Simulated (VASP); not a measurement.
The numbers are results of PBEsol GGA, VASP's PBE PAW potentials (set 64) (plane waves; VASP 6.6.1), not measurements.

A VASP calculation is set up with these files.

### KPOINTS
```
Automatic
0
Gamma
  8 8 8
```

File POSCAR:
```
TaS2
1
    1.6688150000     0.9634910000     6.3284130000
   -1.6688150000     0.9634910000     6.3284130000
    0.0000000000    -1.9269820000     6.3284130000
Ta S
1 2
Direct
  0.8332500000   0.8332500000   0.8332500000
  0.4181970000   0.4181970000   0.4181970000
  0.5815570000   0.5815570000   0.5815570000
```

INCAR:
```
# general
SYSTEM  = TaS2
PREC    = Accurate
ENCUT   = 300   # plane-wave cut-off (eV)
LREAL   = F
LASPH   = T   # aspherical one-centre terms

# electronic loop
EDIFF   = 1E-6   # SCF stop (eV)
NELM    = 100
ALGO    = Normal
LMAXMIX = 6   # l cut-off of mixed one-centre charges

# smearing
ISMEAR  = -1   # Fermi-Dirac
SIGMA   = 0.05

# functional
GGA     = PS   # PBEsol

# ions
ISIF    = 2

# output
LWAVE   = F
LCHARG  = F
```

POTCAR, in this order: Ta_pv S (PBE.64 set). Program: vasp_std.

Problem. What will the output report for the number of irreducible k-points (NKPTS), largest plane-wave count, number of space-group operations, FFT grid (NGX, NGY, NGZ)?

Solution. 
```json
{
  "number of irreducible k-points (NKPTS)": "65",
  "largest_plane_wave_count": "737",
  "number_of_space_group_operations": "6",
  "FFT grid (NGX, NGY, NGZ)": "40 × 40 × 40"
}
```

The structure comes from a computed database's TaS2 entry (R3m); how it stands against other phases isn't given here. The cell was not relaxed at this level. The run is one of a series of settings (GGA = PS, POTCAR Ta_pv S (PBE.64 set) against the base run), some of them coarse on purpose. The electron count is odd and the run is not spin-polarised, which forces a metal.
